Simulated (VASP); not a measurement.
A convergence study with VASP on CeO2 (fluorite): a few settings are varied, all else stays as given below, so the limit is that of these other settings. The cell's lengths are 1 % over those of the tabulated start and one atom is moved, so it is off equilibrium.

```
CELL_PARAMETERS angstrom
      0.00000     2.73205     2.73205
      2.73205     0.00000     2.73205
      2.73205     2.73205     0.00000
ATOMIC_POSITIONS crystal
  Ce 0.00000 0.00000 0.00000
  O  0.25000 0.25000 0.25000
  O  0.73891 0.76109 0.76109
```

The numbers are results of PBE GGA, VASP's PBE PAW potentials (set 64) (plane waves; VASP 6.6.1), not measurements. The last row used: LREAL = Auto, 700 eV cut-off, 6×6×6 Γ-centred mesh, Gaussian smearing of 0.050 eV, potentials Ce O.

Gaps are read on the run's mesh, which can miss a band edge.

```csv
setting,E (eV/atom),pressure (GPa),largest force (eV/Å),gap on the mesh (eV),plane waves
"ENCUT = 400, LREAL = .FALSE., PREC = Normal",-8.7546,-4.76,0.415,1.947,754
"ENCUT = 500, LREAL = .FALSE., PREC = Normal",-8.7394,-0.02,0.407,1.942,1056
"ENCUT = 600, LREAL = .FALSE., PREC = Normal",-8.7409,0.04,0.407,1.942,1380
"ENCUT = 700, LREAL = .FALSE., PREC = Normal",-8.7427,-0.04,0.407,1.942,1736
"ENCUT = 500, LREAL = .FALSE., PREC = Accurate",-8.7394,-0.02,0.407,1.942,1056
"ENCUT = 600, LREAL = .FALSE., PREC = Accurate",-8.7409,0.04,0.407,1.942,1380
"ENCUT = 400, LREAL = Auto, PREC = Normal",-8.7546,-4.74,0.414,1.947,754
"ENCUT = 500, LREAL = Auto, PREC = Normal",-8.7386,0.23,0.407,1.942,1056
"ENCUT = 600, LREAL = Auto, PREC = Normal",-8.7411,0.03,0.408,1.942,1380
"ENCUT = 700, LREAL = Auto, PREC = Normal",-8.7423,-0.05,0.402,1.942,1736
"ENCUT = 400, LREAL = Auto, PREC = Accurate",-8.7540,-4.80,0.415,1.947,754
"ENCUT = 500, LREAL = Auto, PREC = Accurate",-8.7400,-0.03,0.410,1.942,1056
"ENCUT = 600, LREAL = Auto, PREC = Accurate",-8.7410,0.05,0.407,1.942,1380
"ENCUT = 700, LREAL = Auto, PREC = Accurate",-8.7430,-0.03,0.406,1.942,1736
```

Left out are rungs that failed or repeat a setting and relaxations that didn't move; long series are thinned to 24 rows.

The compound is CeO2 in the fluorite structure. The cell was not relaxed at this level, it is distorted from the ideal structure. The run is not spin-polarised, so no magnetic state was tried.
